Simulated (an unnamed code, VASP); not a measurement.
# One calculation of AlCl, two programs

File POSCAR:

```
AlCl
1.0
    0.0000000000      2.8486347600      2.8486347600
    2.8486347600      0.0000000000      2.8486347600
    2.8486347600      2.8486347600      0.0000000000
Al Cl
1 1
Direct
    0.5000000000      0.5000000000      0.5000000000
    0.0000000000      0.0000000000      0.0000000000
```

The input INCAR.step1:

```
SYSTEM = AlCl
ALGO = Normal ; EDIFF = 1E-5
ENCUT = 520 ; GGA = PE
ISIF = 2 ; ISMEAR = -1
LASPH = .True. ; LCHARG = .False.
LREAL = .False. ; LWAVE = .True.
NBANDS = 12 ; NELM = 100
PREC = Accurate ; SIGMA = 0.05
```

File INCAR.step2:

```
SYSTEM = AlCl
AEXX = 0.25 ; ALGO = Normal
EDIFF = 1E-6 ; ENCUT = 520
GGA = PE ; HFSCREEN = 0.2
ISIF = 2 ; ISMEAR = -1
ISTART = 1 ; LASPH = .True.
LCHARG = .False. ; LHFCALC = .True.
LREAL = .False. ; LWAVE = .False.
NBANDS = 12 ; NELM = 100
PREC = Accurate ; PRECFOCK = Fast
SIGMA = 0.05
```

File KPOINTS:

```
k-points
0
Gamma
  4 4 4
  0 0 0
```

Contents of input.yaml:

```yaml
crystal:
  lattice:
    - [0.0, 2.84863476, 2.84863476]
    - [2.84863476, 0.0, 2.84863476]
    - [2.84863476, 2.84863476, 0.0]
  atoms:
    - { symbol: Al, position: [0.5, 0.5, 0.5] }
    - { symbol: Cl, position: [0.0, 0.0, 0.0] }
hamiltonian:
  xc: { exchange: pbe, correlation: pbe, exx: { coeff: 0.25, omega: 0.2 } }
  pseudopotentials: { kind: paw }
kpoints:
  mp_grid: { grid: [4, 4, 4] }
scf:
  occupations: { method: fermi_dirac, width: 0.05 }
output:
  forces: true
  stress: true
  eigenvalues: true
```

The cell was built by a generator and needn't be a form met in nature.

Alike in both runs: task single point; functional HSE(alpha, omega); k mesh 4 × 4 × 4; occupations fermi-dirac, width 0.05 eV; no spin polarisation.

|  | VASP | unnamed code |
| --- | --- | --- |
| version | VASP 6.6.1 | unnamed code |
| potentials or method | VASP PAW PBE potentials, release 64 (Al, Cl) | unnamed-code PAW |
| plane-wave cutoff (eV) | 520 | 420 |
| valence electrons in the cell | 10 | 10 |

```tsv
	VASP	unnamed code	unnamed code less VASP
gap on the k mesh at the Fermi level (eV)	0.17	0.20	+0.028
least direct gap on the mesh (eV)	0.17	0.20	+0.028
pressure (GPa)	4.8	4.8	-0.03
```

Caveats: the k mesh is coarse (spacing up to 0.48 Å⁻¹), so the values aren't converged, least of all with exact exchange; the PAW data sets were made with another functional, which shifts forces and pressure a little (VASP); the PAW data sets come from PBE, with cores solved anew for the run's functional, which leaves a small shift of forces and pressure (unnamed code); the thresholds are loose for stress (unnamed code). A k mesh can miss the band edges.

Run times:

|  | VASP | unnamed code |
| --- | --- | --- |
| wall time | not given | 11 s |
| run on | 1 core | 2 threads |
| processor | Intel Xeon Platinum 8559C (Emerald Rapids) | AMD EPYC 7R13 (Zen 3) |
| GPUs | none | 1 NVIDIA H100 GPU |
| launch command | `mpirun -np 1 vasp_std > vasp.out` | not recorded |

Each time is that of a single run on a host shared with other jobs, which can slow it. A time includes anything else that the run computed. The unnamed code was a development build.
